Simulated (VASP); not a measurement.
```xyz
2
Lattice="0.0000 2.9236 2.9236 2.9236 0.0000 2.9236 2.9236 2.9236 0.0000" Properties=species:S:1:pos:R:3 pbc="T T T"
Hg     0.0000     0.0000     0.0000
S      1.4618     1.4618     1.4618
```

Method: PBE GGA, VASP's PBE PAW potentials (set 64) (plane waves; VASP). Run with 300 eV cut-off, 13×13×13 Γ-centred mesh, Fermi-Dirac smearing of 0.050 eV, potentials Hg S.

**Question.** Give the stress tensor in GPa (positive for a compressed cell).

**Answer.** 
```
4.23  0.00  0.00
0.00  4.23  0.00
0.00  0.00  4.23
```
The pressure is its mean diagonal, 4.23 GPa.

The structure comes from a computed database's HgS entry; how it stands against other phases isn't given here. The cell was not relaxed at this level.
